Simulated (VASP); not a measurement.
Level of theory: PBE GGA, VASP's PBE PAW potentials (set 64) (plane waves; VASP 6.6.1).

The input files of a VASP run:

INCAR:
```
EDIFF = 1E-7   ! SCF stop (eV)
ISMEAR = 0   ! Gaussian
ALGO = Normal   ! blocked Davidson
ICHARG = 11
LORBIT = 11
ENCUT = 520   ! plane-wave cut-off (eV)
LWAVE = .FALSE.
LASPH = .TRUE.   ! aspherical one-centre terms
PREC = Accurate
LREAL = .FALSE.
SYSTEM = Er
NELM = 100
SIGMA = 0.05
GGA = PE   ! PBE
LCHARG = .FALSE.
LMAXMIX = 6
```

### POSCAR
```
Er
1
    1.7915755975    -3.1030995144     0.0000000000
    1.7915755975     3.1030995144    -0.0000000000
   -0.0000000000     0.0000000000     5.5352967895
Er
2
Direct
  0.3333330000   0.6666670000   0.2500000000
  0.6666670000   0.3333330000   0.7500000000
```

**KPOINTS**
```
k-points along high-symmetry lines
10
Line-mode
Reciprocal
  0.000000   0.000000   0.000000 ! GAMMA
  0.000000   0.500000   0.000000 ! M

  0.000000   0.500000   0.000000 ! M
 -0.333333   0.666667   0.000000 ! K

 -0.333333   0.666667   0.000000 ! K
  0.000000   0.000000   0.000000 ! GAMMA

  0.000000   0.000000   0.000000 ! GAMMA
  0.000000   0.000000   0.500000 ! A

  0.000000   0.000000   0.500000 ! A
  0.000000   0.500000   0.500000 ! L

  0.000000   0.500000   0.500000 ! L
 -0.333333   0.666667   0.500000 ! H

 -0.333333   0.666667   0.500000 ! H
  0.000000   0.000000   0.500000 ! A

  0.000000   0.500000   0.500000 ! L
  0.000000   0.500000   0.000000 ! M

 -0.333333   0.666667   0.500000 ! H
 -0.333333   0.666667   0.000000 ! K
```

POTCAR, in this order: Er_3 (PBE.64 set). Program: vasp_std. Read from the step before: CHGCAR.

Output of the run:

OSZICAR:
```
       N       E                     dE             d eps       ncg     rms          rms(c)
DAV:   1     0.457303801041E+02    0.45730E+02   -0.87207E+03  3993   0.136E+03
DAV:   2    -0.671346066644E+01   -0.52444E+02   -0.50801E+02  3940   0.534E+02
DAV:   3    -0.917486231554E+01   -0.24614E+01   -0.23328E+01  4162   0.582E+01
DAV:   4    -0.927753649547E+01   -0.10267E+00   -0.99887E-01  4238   0.107E+01
DAV:   5    -0.928222053921E+01   -0.46840E-02   -0.45738E-02  4117   0.188E+00
DAV:   6    -0.928241625153E+01   -0.19571E-03   -0.19517E-03  3988   0.346E-01
DAV:   7    -0.928242823812E+01   -0.11987E-04   -0.11976E-04  4093   0.722E-02
DAV:   8    -0.928242907705E+01   -0.83892E-06   -0.83911E-06  3228   0.177E-02
DAV:   9    -0.928242915096E+01   -0.73912E-07   -0.73696E-07  2673   0.589E-03
   1 F= -.92824292E+01 E0= -.92800108E+01  d E =-.483664E-02
```

OUTCAR:
```
 val. band max:        2.9949754289   @ k =   0.0000   0.5000   0.4444

 cond. band min:       3.0645100780   @ k =   0.0000   0.3333   0.0000



 k-point     1 :       0.0000    0.0000    0.0000
  band No.  band energies     occupation
      1     -22.0301      2.00000
      2     -21.5321      2.00000
      3     -21.5321      2.00000
      4     -21.4283      2.00000
      5     -21.4283      2.00000
      6     -21.3772      2.00000
      7      -2.5053      2.00000
      8       0.7550      2.00000
      9       4.0661      0.00000
     10       4.9026      0.00000
     11       4.9289      0.00000
     12       5.4977      0.00000
     13       5.6454      0.00000

 k-point     2 :       0.0000    0.0556    0.0000
  band No.  band energies     occupation
      1     -22.0243      2.00000
      2     -21.5433      2.00000
      3     -21.5362      2.00000
      4     -21.4404      2.00000
      5     -21.4296      2.00000
      6     -21.3802      2.00000
      7      -2.4325      2.00000
      8       0.8264      2.00000
      9       3.9879      0.00000
     10       4.6941      0.00000
     11       4.9725      0.00000
     12       5.5733      0.00000
     13       5.6764      0.00000

 k-point     3 :       0.0000    0.1111    0.0000
  band No.  band energies     occupation
      1     -22.0071      2.00000
      2     -21.5757      2.00000
      3     -21.5475      2.00000
      4     -21.4747      2.00000
      5     -21.4337      2.00000
      6     -21.3892      2.00000
      7      -2.2181      2.00000
      8       1.0318      2.00000
      9       3.7713      0.00000
     10       4.3038      0.00000
     11       5.1795      0.00000
     12       5.3099      0.00000
     13       5.7508      0.00000

 k-point     4 :       0.0000    0.1667    0.0000
  band No.  band energies     occupation
      1     -21.9795      2.00000
      2     -21.6254      2.00000
      3     -21.5645      2.00000
      4     -21.5262      2.00000
...
```

The 4f electrons are frozen in the core of the lanthanide potential, so the 4f levels and their magnetism are missing. Er is a metal: bands cross the Fermi level, and the "val. band max" and "cond. band min" lines don't mark a real gap. The density is held fixed in this step, so its total energy and stress have no physical meaning.

The compound is Er in the hcp structure. It was relaxed first.
